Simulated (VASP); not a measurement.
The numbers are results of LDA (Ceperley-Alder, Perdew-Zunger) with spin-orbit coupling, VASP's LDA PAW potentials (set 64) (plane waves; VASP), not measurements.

VASP ran on this input.

POSCAR:
```
RbSb2
1.0
  7.0700450000  -2.1011800000   0.0000000000
  7.0700450000   2.1011800000   0.0000000000
 -2.3264200000   0.0000000000   8.4065730000
Rb Sb
2 4
direct
  0.8283760000   0.8365820000   0.2942060000
  0.1580720000   0.1856890000   0.7062250000
  0.5468150000   0.5727150000   0.3105260000
  0.4564210000   0.4174670000   0.6857150000
  0.9180080000   0.8866880000   0.8856040000
  0.0923070000   0.1008590000   0.1177240000
```

### KPOINTS
```
Automatic mesh
0
Gamma
3 3 2
0 0 0
```

INCAR:
```
! general
SYSTEM         =  RbSb2
PREC           =  Accurate
ENCUT          =  300
LREAL          =  .FALSE.   ! projection in real space or not
LASPH          =  .TRUE.

! electronic loop
EDIFF          =  1E-6   ! SCF stop (eV)
NELM           =  100   ! most electronic steps
ALGO           =  Normal
LMAXMIX        =  4

! smearing
ISMEAR         =  -1   ! Fermi-Dirac
SIGMA          =  0.05

! functional
GGA_COMPAT     =  .FALSE.

! spin
MAGMOM         =  18*0.0
LSORBIT        =  .TRUE.
LNONCOLLINEAR  =  .TRUE.

! ions
ISIF           =  2

! output
LWAVE          =  .FALSE.
LCHARG         =  .FALSE.
LORBIT         =  11
```

POTCAR, in this order: Rb_sv Sb (LDA.64 set). Program: vasp_ncl.

Problem. What will the output report for the number of irreducible k-points (NKPTS), largest plane-wave count, number of space-group operations, FFT grid (NGX, NGY, NGZ)?

Solution. 
```
Property                                       Value
--------------------------------------  ------------
number of irreducible k-points (NKPTS)            18
largest plane-wave count                        5916
number of space-group operations                   1
FFT grid (NGX, NGY, NGZ)                42 × 42 × 50
```

The structure comes from a computed database's RbSb2 entry; how it stands against other phases isn't given here. The cell was not relaxed at this level, atoms are displaced from their ideal sites. The k-mesh is coarse (spacing up to 0.52 per Å, 2π included), so the numbers may not be converged in it. The run is one of a series of settings (GGA_COMPAT = .FALSE., LNONCOLLINEAR = .TRUE., LSORBIT = .TRUE., MAGMOM = 0.0 0.0 0.0 0.0 0.0 0.0 0.0 0.0 0.0 0.0 0.0 0.0 0.0 0.0 0.0 0.0 0.0 0.0, program vasp_ncl against the base run), some of them coarse on purpose.
